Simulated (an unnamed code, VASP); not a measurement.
# Cross-check of Zr2CO2 between VASP and the unnamed code, part 2 of 2

Aim: how closely do two programs agree when they are given the same cell, functional and k mesh? Of the first pair: The structure shown is the start of the unnamed-code relaxation below; VASP solves that cell, so the two are compared at the walk's first step.

VASP 6.6.1 and the unnamed code.

So far: The structure; the unnamed code: relaxation, PBE with D3(BJ); VASP: single point, PBE with D3(BJ), start cell, pair 1.

**3. VASP: single point, PBE with D3(BJ), start cell, pair 1 (continued)**

Level of this step: PBE with D3(BJ); plane waves and PAW (C, Zr_sv, O) (VASP).

Numbers of over 12 decimals in the logs are rounded to 6 here.

OUTCAR, selected parts (step 3):

```text
ion  position               nearest neighbor table
   1  0.000  0.000  0.500-   2 2.31   3 2.31   3 2.31   2 2.31   3 2.31   2 2.31
   2  0.333  0.667  0.536-   4 2.13   4 2.13   4 2.13   1 2.31   1 2.31   1 2.31   3 3.23   3 3.23
                             3 3.23
   3  0.667  0.333  0.464-   5 2.13   5 2.13   5 2.13   1 2.31   1 2.31   1 2.31   2 3.23   2 3.23
                             2 3.23
   4  0.667  0.333  0.562-   2 2.13   2 2.13   2 2.13
   5  0.333  0.667  0.438-   3 2.13   3 2.13   3 2.13

  LATTYP: Found a hexagonal cell.
 ALAT       =     3.3100000000
 C/A-ratio  =    10.9365558912

 Subroutine GETGRP returns: Found 12 space group operations
 (whereof 12 operations were pure point group operations)

The static configuration has the point symmetry D_3d.

 Found     12 irreducible k-points:

   k-points           NKPTS =     12   k-points in BZ     NKDIM =     12   number of bands    NBANDS=     26

   dimension x,y,z NGX =    28 NGY =   28 NGZ =  270
   dimension x,y,z NGXF=    56 NGYF=   56 NGZF=  540

   ENCUT  =  520.0 eV  38.22 Ry    6.18 a.u.   6.15  6.15 67.31*2*pi/ulx,y,z

   NELECT =      40.0000    total number of electrons

 k-points in reciprocal lattice and weights: Automatic mesh
   0.00000000  0.00000000  0.00000000       0.012
   0.11111111 -0.00000000  0.00000000       0.074
   0.22222222 -0.00000000  0.00000000       0.074
   0.33333333 -0.00000000  0.00000000       0.074
   0.44444444 -0.00000000  0.00000000       0.074
   0.11111111  0.11111111  0.00000000       0.074
   0.22222222  0.11111111  0.00000000       0.148
   0.33333333  0.11111111  0.00000000       0.148
   0.44444444  0.11111111  0.00000000       0.074
   0.22222222  0.22222222  0.00000000       0.074
   0.33333333  0.22222222  0.00000000       0.148
   0.33333333  0.33333333  0.00000000       0.025

 dipolmoment           0.000000      0.000000      0.000000 electrons x Angstroem

 average (electrostatic) potential at core
       1 -56.2916       2 -86.6845       3 -86.6845       4 -78.3684       5 -78.3684

 E-fermi :  -3.0193

 k-point     1 :       0.0000    0.0000    0.0000
  band No.  band energies     occupation
    ...
     16      -7.4436      2.00000
     17      -6.9538      2.00000
     18      -4.3350      2.00000
     19      -3.6154      2.00000
     20      -3.6154      2.00000
     21      -1.6519      0.00000
     22      -1.6519      0.00000
     23      -0.9278      0.00000
     24       0.3546      0.00000
     25       0.3546      0.00000
    ...

 k-point     2 :       0.1111   -0.0000    0.0000
  band No.  band energies     occupation
    ...
     16      -7.3645      2.00000
     17      -6.7589      2.00000
     18      -4.4509      2.00000
     19      -4.1204      2.00000
     20      -4.0128      2.00000
     21      -1.6396      0.00000
     22      -1.1403      0.00000
     23      -0.7812      0.00000
     24       0.4506      0.00000
     25       0.5530      0.00000
    ...

 k-point     3 :       0.2222   -0.0000    0.0000
  band No.  band energies     occupation
    ...
     16      -7.1926      2.00000
     17      -6.6044      2.00000
     18      -5.4575      2.00000
     19      -4.5183      2.00000
     20      -4.1527      2.00000
     21      -2.0137      0.00000
     22      -0.3858      0.00000
     23      -0.0930      0.00000
     24       0.7269      0.00000
     25       0.9239      0.00000
    ...

 Edisp (eV)   -1.06145

  Total      -0.33467    -0.33467     4.77797     0.00000    -0.00000     0.00000
  in kB      -1.56112    -1.56112    22.28738     0.00000    -0.00000     0.00000
  external pressure =        6.39 kB  Pullay stress =        0.00 kB

  energy-cutoff  :      520.00
  volume of cell :      343.48
      direct lattice vectors                 reciprocal lattice vectors
     3.310000000  0.000000000  0.000000000     0.302114804  0.174426068  0.000000000
    -1.655000000  2.866544000  0.000000000     0.000000000  0.348852137  0.000000000
     0.000000000  0.000000000 36.200000000     0.000000000  0.000000000  0.027624309

 POSITION                                       TOTAL-FORCE (eV/Angst)
 -----------------------------------------------------------------------------------
      0.00000      0.00000     18.10000        -0.000000     -0.000000      0.000000
     -0.00000      1.91103     19.40000         0.000000      0.000000      2.402482
      1.65500      0.95551     16.80000        -0.000000     -0.000000     -2.402482
      1.65500      0.95551     20.35000        -0.000000     -0.000000     -0.311360
     -0.00000      1.91103     15.85000         0.000000     -0.000000      0.311360
 -----------------------------------------------------------------------------------
    total drift:                                0.000000      0.000000      0.000000

  FREE ENERGIE OF THE ION-ELECTRON SYSTEM (eV)
  ---------------------------------------------------
  free  energy   TOTEN  =       -48.2018059720 eV

  energy  without entropy=      -48.2018059720  energy(sigma->0) =      -48.20180597

 vacuum level on the upper side and lower side of the slab         2.507         2.507

 total charge
# of ion       s       p       d       tot
------------------------------------------
    1        0.879   1.563   0.000   2.442
    2        2.183   6.062   1.523   9.768
    3        2.183   6.062   1.523   9.768
    4        1.571   3.454   0.000   5.026
    5        1.571   3.454   0.000   5.026
--------------------------------------------------
tot          8.388  20.596   3.046  32.030

[... 3 further parts left out ...]
```

**4. Comparison**

Known differences besides the potentials themselves: the unnamed code cuts the interaction across the vacuum, VASP repeats the sheet with a dipole correction (LDIPOL); the cutoff is 420 eV in the unnamed code and 520 eV in VASP. Total energies have different zeros and are not compared.

Forces (eV/Å; atoms numbered as in POSCAR):

```tsv
atom	unnamed code x, y, z	VASP x, y, z
C1	0.000, 0.000, 0.000	0.000, 0.000, 0.000
Zr2	0.000, 0.000, 2.405	0.000, 0.000, 2.402
Zr3	0.000, 0.000, -2.405	0.000, 0.000, -2.402
O4	0.000, 0.000, -0.335	0.000, 0.000, -0.311
O5	0.000, 0.000, 0.335	0.000, 0.000, 0.311
```

The forces differ by 8.7 meV/Å r.m.s., which is 1.0 % of the r.m.s. force of 0.885 eV/Å (both taken over all components). Where the cell holds vacuum, a pressure given here is an average over it and none of the material.

**5. The unnamed code: relaxation, PBE with D3(BJ)**

This run makes the geometry at which the two programs are then compared.

The structure compared here is the end of the unnamed-code relaxation.

This is the run of step 2 again, met here at its other cell.

**6. VASP: single point, PBE with D3(BJ), relaxed cell, pair 2**

The same cell, functional, mesh and smearing now go to VASP, with its own data sets.

INCAR

```
SYSTEM = Zr2CO2
PREC = Accurate
ENCUT = 520
EDIFF = 1E-06
NELM = 120
ISMEAR = -1
SIGMA = 0.02
LREAL = .FALSE.
ALGO = Normal
GGA = PE
IVDW = 12
NBANDS = 26
LASPH = .TRUE.
LORBIT = 11
LWAVE = .FALSE.
LCHARG = .FALSE.
ISIF = 2
LDIPOL = .TRUE.
IDIPOL = 3
DIPOL = 0.5 0.5 0.5
LVHAR = .TRUE.
GGA_COMPAT = .FALSE.
EFERMI = MIDGAP
NELMDL = -8
KPAR = 2
```

POSCAR

```
Zr2CO2
1.0
    3.2912495815      0.0000000000      0.0000000000
   -1.6456247908      2.8503057478      0.0000000000
    0.0000000000      0.0000000000     36.2000000000
C Zr O
1 2 2
Direct
    0.0000000000      0.0000000000      0.5000000000
    0.3333333333      0.6666666667      0.5385171187
    0.6666666667      0.3333333333      0.4614828813
    0.6666666667      0.3333333333      0.5640507501
    0.3333333333      0.6666666667      0.4359492499
```

KPOINTS

```
Automatic mesh
0
Gamma
9 9 1
0 0 0
```

PAW data sets: C, Zr_sv and O (PBE family, release 64).

On the command line:

```bash
$ mpirun -np 2 vasp_std
```

The log of the run:

```text
[... set-up lines as in an earlier step ...]
 entering main loop
       N       E                     dE             d eps       ncg     rms          rms(c)
DAV:   1     0.413041760043E+03    0.41304E+03   -0.18624E+04   768   0.122E+03
DAV:   2     0.582282415528E+00   -0.41246E+03   -0.40279E+03   828   0.325E+02
DAV:   3    -0.542649618899E+02   -0.54847E+02   -0.54523E+02   930   0.114E+02
DAV:   4    -0.572338819957E+02   -0.29689E+01   -0.29626E+01   966   0.254E+01
[...]
DAV:  25    -0.473512284047E+02   -0.14644E-05   -0.43842E-08   456   0.701E-04    0.127E-04
DAV:  26    -0.473512295316E+02   -0.11268E-05   -0.12786E-08   356   0.437E-04    0.471E-05
DAV:  27    -0.473512296792E+02   -0.14765E-06   -0.34994E-09   336   0.227E-04
   1 F= -.48403996E+02 E0= -.48403996E+02  d E =-.293778E-11
```

From OUTCAR (step 6):

```text
 Edisp (eV)   -1.05277

  Total       0.15298     0.15298     0.03288    -0.00000     0.00000     0.00000
  in kB       0.72172     0.72172     0.15512    -0.00000     0.00000     0.00000
  external pressure =        0.53 kB  Pullay stress =        0.00 kB

 POSITION                                       TOTAL-FORCE (eV/Angst)
 -----------------------------------------------------------------------------------
      0.00000      0.00000     18.10000        -0.000000      0.000000      0.000000
     -0.00000      1.90020     19.49432         0.000000     -0.000000     -0.005648
      1.64562      0.95010     16.70568         0.000000      0.000000      0.005648
      1.64562      0.95010     20.41864        -0.000000     -0.000000      0.025235
     -0.00000      1.90020     15.78136        -0.000000      0.000000     -0.025235
 -----------------------------------------------------------------------------------
    total drift:                                0.000000      0.000000      0.000000

  FREE ENERGIE OF THE ION-ELECTRON SYSTEM (eV)
  ---------------------------------------------------
  free  energy   TOTEN  =       -48.4039956062 eV

  energy  without entropy=      -48.4039956062  energy(sigma->0) =      -48.40399561

[... 1 part as in an earlier step ...]

[... 2 further parts left out ...]
[key lines of the parts left out:]
E-fermi :  -2.4024
```

**7. Side by side**

The two programs side by side:

```tsv
quantity	unnamed code	VASP	difference
gap on the k mesh (eV)	0.972	0.970	+0.002
```

The largest component of a force difference here is 25 meV/Å. A gap on the mesh is an upper bound, since the band edges may lie between its points. Where the cell holds vacuum, a pressure given here is an average over it and none of the material.

**8. Results**

| Property | Result |
| --- | --- |
| r.m.s. force difference (single point, PBE with D3(BJ), start cell, pair 1) | 0.98 % of the r.m.s. force |
| difference in gap on the k mesh (single point, PBE with D3(BJ), relaxed cell, pair 2) | 0.0018 eV |
| r.m.s. force difference (single point, PBE with D3(BJ), relaxed cell, pair 2) | 9.4 meV/Å |

In words: The r.m.s. force difference is 9.4 meV/Å (single point, PBE with D3(BJ), relaxed cell, pair 2), within the 12 meV/Å picked in this series as the mark of a large difference. How closely two codes agree says nothing of how well the functional describes the real material.

[Lines on the potential files, build, host, timing and source positions are cut from VASP's logs without a mark.]

[Logs are printed without paths, hosts, clocks, repeated set-up lines and the standing remarks that a program may print on its own settings, such as how far it seeks lower states.]

[Hosts, paths, dates, database ids (printed as entryN), source tags and the programs' standing remarks are cut or masked in the printed files.]

[VASP runs that did not converge can be left out without a line of their own.]
